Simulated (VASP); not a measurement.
A 71-atom supercell of GaN (wurtzite) holds Ge on the Ga site with a neighbouring N vacancy in charge state +0. Its atoms are relaxed with PBE for each of two spin states: 0 μB (closed shell, run without spin polarisation) and a total moment held at 2 μB. The energies compared are single points on these PBE structures, computed with HSE06 screened hybrid, VASP's PBE PAW potentials (set 64) (plane waves; VASP 6.6.1). Numerical set-up: PREC = Normal, LREAL = Auto, ISYM = 0, EDIFF = 1E-5, 400 eV cut-off, 1×1×1 Γ-centred mesh, Gaussian smearing of 0.050 eV, potentials Ga N Ge.

The supercell is sampled at Γ alone, which is coarse: total energies, pressure and levels can be off, energies of defects by several tenths of an eV.

### Question
Which spin state lies lower, and by how much?

### Answer
The state with 0 μB lies lower, by 0.04 eV. That is within the error of the method.

The cell is a supercell with a defect, built from GaN (wurtzite). The cell's shape and the atoms' positions come from PBE relaxations; under HSE06, forces of up to 0.44 eV/Å (0 μB) and 0.53 eV/Å (2 μB) remain, so relaxing with HSE06 could change the small difference.
